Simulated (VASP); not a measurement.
# NaBe3 (a cell with a defect) in VASP: density of states with RPBE

Aim: the density of states of NaBe3 (a cell with a defect) with RPBE.

Program: VASP 6.6.1. These are calculated values, not measurements. Logs are shortened: lines on timing, memory, paths and dates and some standing lists are left out, and cuts for length are marked.

## Step 1: Starting point

The cell holds a defect, 4 atoms: a = 4.668 Å, b = 2.727 Å, c = 4.119 Å, α = 90.07°, β = 91.13°, γ = 89.32°.

The cell was built by a generator and needn't be a form met in nature.

## Step 2: Density of states, RPBE

File POSCAR:

```
NaBe3
1.0
    4.0287050000      2.3582510000     -0.0454820000
   -1.3496120000      2.3698740000     -0.0014460000
   -0.0343140000     -0.0224130000      4.1187090000
Na Be
1 3
Direct
    0.1663700000      0.5109370000      0.2552080000
    0.6639780000      0.9838980000      0.2697730000
    0.3532740000      0.9993620000      0.7576100000
    0.8290660000      0.4732110000      0.7463390000
```

File INCAR.step1:

```
  PREC = Accurate
  ENCUT = 520
  EDIFF = 1E-6
  ISMEAR = -1
  SIGMA = 0.1
  LREAL = False
  LASPH = True
  NELM = 100
  ALGO = Fast
  ISIF = 2
  LWAVE = False
  LCHARG = True
  GGA = RP
  NBANDS = 14
```

File KPOINTS.step1:

```
regular mesh
0
Gamma
  4 7 5
```

File INCAR.step2:

```
  PREC = Accurate
  ENCUT = 520
  EDIFF = 1E-6
  ISMEAR = -5
  SIGMA = 0.1
  LREAL = False
  LASPH = True
  NELM = 100
  ALGO = Fast
  ISIF = 2
  LWAVE = False
  LCHARG = False
  GGA = RP
  LORBIT = 11
  NEDOS = 1001
  ICHARG = 11
```

File KPOINTS.step2:

```
regular mesh
0
Gamma
  6 11 8
```

Potentials or basis: VASP PAW PBE potentials, release 64 (Na_pv, Be).

On the command line:

```sh
$ cat potpaw_PBE.64/Na_pv/POTCAR potpaw_PBE.64/Be/POTCAR > POTCAR
$ cp INCAR.step1 INCAR
$ cp KPOINTS.step1 KPOINTS
$ mpirun -np 1 vasp_std > vasp.out
$ cp INCAR.step2 INCAR
$ cp KPOINTS.step2 KPOINTS
$ mpirun -np 1 vasp_std > vasp.out
```

OUTCAR:

```text
PREC = Accurate
   ENCUT = 520
   EDIFF = 1E-6
   ISMEAR = -5
   LREAL = False
   LASPH = True
   NELM = 100
   ISIF = 2
   GGA = RP
   LORBIT = 11
   ICHARG = 11

 ion  position               nearest neighbor table
   1  0.166  0.511  0.255-   4 2.59
   2  0.664  0.984  0.270-
   3  0.353  0.999  0.758-
   4  0.829  0.473  0.746-   1 2.59

  LATTYP: Found a triclinic cell.
 ALAT       =     4.6683916254
 B/A-ratio  =     0.8822980692
 C/A-ratio  =     0.5841894686
 COS(alpha) =     0.0011360119
 COS(beta)  =     0.0119099747
 COS(gamma) =     0.0196801455

  Lattice vectors:

 A1 = (   4.0287050000,   2.3582510000,  -0.0454820000)
 A2 = (   0.0343140000,   0.0224130000,  -4.1187090000)
 A3 = (  -1.3496120000,   2.3698740000,  -0.0014460000)

Analysis of symmetry for initial positions (statically):
=====================================================================
 Subroutine PRICEL returns:
 Original cell was already a primitive cell.

 Routine SETGRP: Setting up the symmetry group for a
 triclinic supercell.

 Subroutine GETGRP returns: Found  1 space group operations
 (whereof  1 operations were pure point group operations)
 out of a pool of  2 trial point group operations.

The static configuration has the point symmetry C_1 .

Analysis of symmetry for dynamics (positions and initial velocities):
=====================================================================
 Subroutine PRICEL returns:
 Original cell was already a primitive cell.

 Routine SETGRP: Setting up the symmetry group for a
 triclinic supercell.

 Subroutine GETGRP returns: Found  1 space group operations
 (whereof  1 operations were pure point group operations)
 out of a pool of  2 trial point group operations.

The dynamic configuration has the point symmetry C_1 .

 Subroutine INISYM returns: Found  1 space group operations
 (whereof  1 operations are pure point group operations),
 and found     1 'primitive' translations

----------------------------------------------------------------------------------------

                                     Primitive cell

  volume of cell :      52.4271

  direct lattice vectors                    reciprocal lattice vectors
     4.028705000  2.358251000 -0.045482000     0.186178328  0.106027402  0.002128073
    -1.349612000  2.369874000 -0.001446000    -0.185246392  0.316468093  0.000178807
    -0.034314000 -0.022413000  4.118709000     0.001990890  0.001281943  0.242818089

  length of vectors
     4.668391625  2.727225223  4.118912917     0.214263176  0.366699211  0.242829634

  position of ions in fractional coordinates (direct lattice)
     0.166370000  0.510937000  0.255208000
     0.663978000  0.983898000  0.269773000
     0.353274000  0.999362000  0.757610000
     0.829066000  0.473211000  0.746339000

  ion indices of the primitive-cell ions
   primitive index   ion index
                 1           1
                 2           2
                 3           3
                 4           4

----------------------------------------------------------------------------------------

 KPOINTS: regular mesh

Automatic generation of k-mesh.
 Grid dimensions read from file:
 generate k-points for:    6   11    8

 Generating k-lattice:

  Cartesian coordinates                     Fractional coordinates (reciprocal lattice)
     0.031029721  0.017671234  0.000354679     0.166666667 -0.000000000 -0.000000000
    -0.016840581  0.028769827  0.000016255     0.000000000  0.090909091 -0.000000000
     0.000248861  0.000160243  0.030352261     0.000000000 -0.000000000  0.125000000

  Length of vectors
     0.035710529  0.033336292  0.030353704

  Shift w.r.t. Gamma in fractional coordinates (k-lattice)
     0.000000000  0.000000000  0.000000000

 TETIRR: Found   1584 inequivalent tetrahedra from     3168

 Subroutine IBZKPT returns following result:
 ===========================================

 Found    266 irreducible k-points:

 Following reciprocal coordinates:
            Coordinates               Weight
  0.000000  0.000000  0.000000      1.000000
  0.166667  0.000000 -0.000000      2.000000
  0.333333  0.000000 -0.000000      2.000000
  0.500000  0.000000 -0.000000      1.000000
  0.000000  0.090909  0.000000      2.000000
  0.166667  0.090909  0.000000      2.000000
[... 16 lines left out ...]
  0.000000  0.363636 -0.000000      2.000000
  0.166667  0.363636 -0.000000      2.000000
 [... further k-points ...]
   k-points           NKPTS =    266   k-points in BZ     NKDIM =    266   number of bands    NBANDS=     10
   number of dos      NEDOS =   1001   number of ions     NIONS =      4
   total plane-waves  NPLWV =  23040
   dimension x,y,z NGX =    36 NGY =   20 NGZ =   32
   dimension x,y,z NGXF=    72 NGYF=   40 NGZF=   64
   ions per type =               1   3
   NGX,Y,Z   is equivalent  to a cutoff of  12.82, 12.19, 12.92 a.u.
   NGXF,Y,Z  is equivalent  to a cutoff of  25.64, 24.38, 25.83 a.u.
 SYSTEM =  unknown system
   PREC   = accura    normal or accurate (medium, high low for compatibility)
   ISTART =      0    job   : 0-new  1-cont  2-samecut
   ICHARG =     11    charge: 1-file 2-atom 10-const
   ISPIN  =      1    spin polarized calculation?
   LNONCOLLINEAR =      F non collinear calculations
   LSORBIT =      F    spin-orbit coupling
   LASPH  =      T    aspherical Exc in radial PAW
   ENCUT  =  520.0 eV  38.22 Ry    6.18 a.u.   8.68  5.07  7.66*2*pi/ulx,y,z
   NELM   =    100;   NELMIN=  2; NELMDL=  0     # of ELM steps
   EDIFF  = 0.1E-05   stopping-criterion for ELM
   LREAL  =      F    real-space projection
   EDIFFG = 0.1E-04   stopping-criterion for IOM
   NSW    =      0    number of steps for IOM
   IBRION =     -1    ionic relax: 0-MD 1-quasi-New 2-CG
   NFREE  =      0    steps in history (QN), initial steepest desc. (CG)
   ISIF   =      2    stress and relaxation
   ISYM   =      2    0-nonsym 1-usesym 2-fastsym
   POTIM  = 0.5000    time-step for ionic-motion
   TEBEG  =    0.0;   TEEND  =   0.0 temperature during run
   PSTRESS=    0.0 pullay stress
   NELECT =      13.0000    total number of electrons
   NUPDOWN=      -1.0000    fix difference up-down
   EMIN   =  10.00;   EMAX   =-10.00  energy-range for DOS
   EFERMI =   0.00;   METHOD = LEGACY
   ISMEAR =    -5;   SIGMA  =   0.10  broadening in eV -4-tet -1-fermi 0-gaus
   EFERMI_NEDOS =   21; number of points for ismear=-14 and -15
   IALGO  =     68    algorithm
   IMIX   =      4    mixing-type and parameters
     AMIX     =   0.40;   BMIX     =  1.00
     AMIX_MAG =   1.60;   BMIX_MAG =  1.00
  volume/ion in A,a.u.               =      13.11        88.45
  Fermi-wavevector in a.u.,A,eV,Ry     =   1.028499  1.943582 14.392391  1.057811
  Thomas-Fermi vector in A             =   2.162499
   LORBIT       =     11    0 simple, 1 ext, 2 COOP (PROOUT), +10 PAW based schemes
   GGA     = RP    functional components
   LHFCALC =     F    Hartree Fock is set to
   AEXX    =    0.0000 exact exchange contribution
   IVDW    =     0    specifies the selected vdW correction
   LEPSILON=     F    determine dielectric tensor
   LRPA    =     F    only Hartree local field effects (RPA)
 non-spin polarized calculation
 RMM-DIIS sequential band-by-band and
 Fermi weights with tetrahedron method with Bloechl corrections
  energy-cutoff  :      520.00
  volume of cell :       52.43
 maximum number of plane-waves:      1432

 number of electron      13.0000008 magnetization

 Free energy of the ion-electron system (eV)
  ---------------------------------------------------
  ext. energy  EPLUGINS =         0.00000000
  ---------------------------------------------------
  free energy    TOTEN  =        -8.37849771 eV

  energy without entropy =       -8.37849771  energy(sigma->0) =       -8.37849771

 E-fermi :   3.4461     XC(G=0):  -9.2149

 val. band max:        3.6554344539   @ k =  -0.3333   0.2727   0.0000
 cond. band min:       3.3542355931   @ k =   0.0000  -0.2727   0.2500
 fundamental gap:     -0.3011988609
 Fermi energy:         3.4461499359

 k-point     1 :       0.0000    0.0000    0.0000
  band No.  band energies     occupation
      1     -19.9830      2.00000
      2     -19.9722      2.00000
      3     -19.8511      2.00000
      4      -4.3215      2.00000
      5       1.1267      2.00000
      6       1.8313      2.00000
      7       2.0313      2.02235
      8       5.0697      0.00000
      9       7.3175      0.00000
     10       9.4604      0.00000

 k-point     2 :       0.1667    0.0000   -0.0000
  band No.  band energies     occupation
      1     -19.9829      2.00000
      2     -19.9731      2.00000
      3     -19.8510      2.00000
      4      -4.1658      2.00000
      5      -0.1403      2.00000
      6       2.0297      2.00000
      7       3.3212      1.30203
      8       5.2197      0.00000
      9       6.5842      0.00000
     10       8.9901      0.00000

 k-point     3 :       0.3333    0.0000   -0.0000
  band No.  band energies     occupation
      1     -19.9828      2.00000
      2     -19.9748      2.00000
      3     -19.8510      2.00000
      4      -3.7282      2.00000
      5      -1.4618      2.00000
      6       2.3064      2.00000
      7       4.6787     -0.08009
      8       5.4415      0.00000
      9       5.7564      0.00000
     10       8.6059      0.00000

 k-point     4 :       0.5000    0.0000   -0.0000
  band No.  band energies     occupation
      1     -19.9828      2.00000
      2     -19.9757      2.00000
      3     -19.8509      2.00000
      4      -3.3166      2.00000
      5      -2.1740      2.00000
      6       2.4894      2.00000
      7       4.9212      0.00000
      8       5.3820      0.00000
      9       5.7755      0.00000
     10       9.1162      0.00000

 k-point     5 :       0.0000    0.0909    0.0000
  band No.  band energies     occupation
      1     -19.9789      2.00000
      2     -19.9680      2.00000
      3     -19.8798      2.00000
      4      -4.1784      2.00000
      5       1.2773      2.00000
      6       1.9620      2.00000
      7       2.1640      2.18982
      8       5.1675      0.00000
      9       7.4361      0.00000
     10       8.8362      0.00000

 k-point     6 :       0.1667    0.0909    0.0000
  band No.  band energies     occupation
      1     -19.9788      2.00000
      2     -19.9688      2.00000
      3     -19.8797      2.00000
      4      -4.0270      2.00000
      5       0.0159      2.00000
      6       2.1743      2.00000
      7       3.4312      0.93720
      8       5.3073      0.00000
      9       6.7243      0.00000
     10       8.6811      0.00000
[... 183 lines left out ...]
 k-point    21 :      -0.3333    0.2727    0.0000
  band No.  band energies     occupation
      1     -20.0549      2.00000
      2     -19.9529      2.00000
      3     -19.9438      2.00000
      4      -2.4742      2.00000
      5      -0.2275      2.00000
      6       3.6554      1.50348
      7       4.7127      0.00000
      8       5.5287      0.00000
      9       6.4424      0.00000
     10       6.7549      0.00000

 k-point    22 :      -0.1667    0.2727    0.0000
  band No.  band energies     occupation
      1     -20.0550      2.00000
      2     -19.9530      2.00000
      3     -19.9421      2.00000
      4      -2.8886      2.00000
      5       1.0484      2.00000
      6       3.3500      1.96031
      7       4.3892     -0.08808
      8       4.5960      0.00000
      9       6.0471      0.00000
     10       7.5148      0.00000

 k-point    23 :       0.0000    0.3636   -0.0000
  band No.  band energies     occupation
      1     -20.1445      2.00000
      2     -19.9396      2.00000
      3     -19.9274      2.00000
      4      -2.0676      2.00000
      5       2.3746      2.00000
      6       3.5020      1.51567
      7       3.7295      0.01161
      8       4.2101      0.00000
      9       6.1569      0.00000
     10       8.2813      0.00000

 k-point    24 :       0.1667    0.3636   -0.0000
  band No.  band energies     occupation
      1     -20.1444      2.00000
      2     -19.9396      2.00000
      3     -19.9282      2.00000
      4      -1.9391      2.00000
      5       1.9419      2.00000
      6       2.7749      2.01483
      7       4.2817     -0.11382
      8       4.9596      0.00000
      9       6.0298      0.00000
     10       7.9280      0.00000

 [... further k-points ...]

------------------------ aborting loop because EDIFF is reached ----------------------------------------

  FORCE on cell =-STRESS in cart. coord.  units (eV):
  Direction    XX          YY          ZZ          XY          YZ          ZX
  --------------------------------------------------------------------------------------
  -------------------------------------------------------------------------------------
  Total       -0.8319807     -1.9185524      0.5286163      1.2184849      0.0302887      0.0427498
  in kB      -25.4254151    -58.6311563     16.1545666     37.2370231      0.9256260      1.3064394
  external PRESSURE =     -22.6340016 kB  Pullay stress =       0.0000000 kB

 VOLUME and BASIS-vectors are now :
 -----------------------------------------------------------------------------
  energy-cutoff  :      520.00
  volume of cell :       52.43
      direct lattice vectors                 reciprocal lattice vectors
     4.028705000  2.358251000 -0.045482000     0.186178328  0.106027402  0.002128073
    -1.349612000  2.369874000 -0.001446000    -0.185246392  0.316468093  0.000178807
    -0.034314000 -0.022413000  4.118709000     0.001990890  0.001281943  0.242818089

 POSITION                                       TOTAL-FORCE (eV/Angst)
 -----------------------------------------------------------------------------------
     -0.02807      1.59748      1.04282         0.027999     -0.035832     -0.058803
      1.33783      3.89149      1.07949        -0.110809      0.041150     -0.069944
      0.04849      3.18449      3.10286         0.986987      0.552021      0.059793
      2.67580      3.05987      3.03556        -0.904176     -0.557338      0.068955
 -----------------------------------------------------------------------------------
    total drift:                                0.007338      0.004488     -0.001845

  FREE ENERGIE OF THE ION-ELECTRON SYSTEM (eV)
  ---------------------------------------------------
  free  energy   TOTEN  =        -8.3784977124 eV

  energy  without entropy=       -8.3784977124  energy(sigma->0) =       -8.37849771

 total charge

# of ion       s       p       d       tot
------------------------------------------
    1        0.139   6.051   0.000   6.189
    2        0.392   0.471   0.000   0.864
    3        0.394   0.442   0.000   0.836
    4        0.347   0.450   0.000   0.797
--------------------------------------------------
tot          1.272   7.414   0.000   8.686
```

Run time: 2 min. Hardware: 1 thread of AMD EPYC 7R43 (Zen 3), shared host; peak memory 0.21 GiB.

What came out:

```yaml
Valence_electrons_inside_the_program's_atomic_spheres: Na 6.19; Be 0.86, 0.84, 0.80
```

Levels at points of the mesh, in eV from the Fermi level:
| k point | band 4 | band 5 | band 6 | band 7 | band 8 | band 9 | band 10 |
| --- | --- | --- | --- | --- | --- | --- | --- |
| (0.00, 0.00, 0.00) | -7.77 | -2.32 | -1.61 | -1.41 | 1.62 | 3.87 | 6.01 |
| (0.50, 0.00, 0.00) | -6.76 | -5.62 | -0.96 | 1.48 | 1.94 | 2.33 | 5.67 |
| (0.00, 0.00, 0.50) | -6.25 | -5.47 | -1.55 | -0.41 | 0.64 | 3.17 | 8.01 |
| (0.50, 0.00, 0.50) | -5.41 | -4.62 | -4.22 | -2.79 | 5.96 | 6.74 | 7.06 |

States per cell in windows of 1 eV (zero at the Fermi level; states under -8 eV left out):
| from (eV) | total | Be3_p | Be2_p | Be4_p | Be3_s | Be4_s | Be2_s |
| --- | --- | --- | --- | --- | --- | --- | --- |
| -8.0 | 0.20 | 0.00 | 0.00 | 0.00 | 0.02 | 0.02 | 0.02 |
| -7.0 | 0.59 | 0.01 | 0.01 | 0.01 | 0.05 | 0.07 | 0.06 |
| -6.0 | 0.57 | 0.02 | 0.02 | 0.02 | 0.05 | 0.06 | 0.04 |
| -5.0 | 0.89 | 0.03 | 0.03 | 0.05 | 0.07 | 0.05 | 0.08 |
| -4.0 | 0.99 | 0.05 | 0.05 | 0.07 | 0.07 | 0.05 | 0.07 |
| -3.0 | 1.19 | 0.09 | 0.09 | 0.11 | 0.05 | 0.04 | 0.05 |
| -2.0 | 1.18 | 0.11 | 0.11 | 0.11 | 0.04 | 0.03 | 0.03 |
| -1.0 | 1.38 | 0.14 | 0.16 | 0.09 | 0.05 | 0.03 | 0.04 |
| 0.0 | 0.99 | 0.11 | 0.12 | 0.06 | 0.04 | 0.02 | 0.02 |
| 1.0 | 1.20 | 0.12 | 0.12 | 0.08 | 0.06 | 0.06 | 0.03 |
| 2.0 | 1.36 | 0.14 | 0.12 | 0.11 | 0.06 | 0.06 | 0.05 |
| 3.0 | 1.49 | 0.18 | 0.12 | 0.13 | 0.06 | 0.08 | 0.04 |
| 4.0 | 1.11 | 0.15 | 0.10 | 0.10 | 0.03 | 0.05 | 0.04 |
| 5.0 | 0.56 | 0.07 | 0.06 | 0.06 | 0.02 | 0.02 | 0.01 |
| 6.0 | 0.24 | 0.03 | 0.03 | 0.03 | 0.01 | 0.01 | 0.00 |
| 7.0 | 0.06 | 0.01 | 0.01 | 0.01 | 0.00 | 0.00 | 0.00 |

Caveat: the PAW data sets were made with another functional, which shifts forces and pressure a little; tetrahedron occupations give inexact forces and stress in metals.
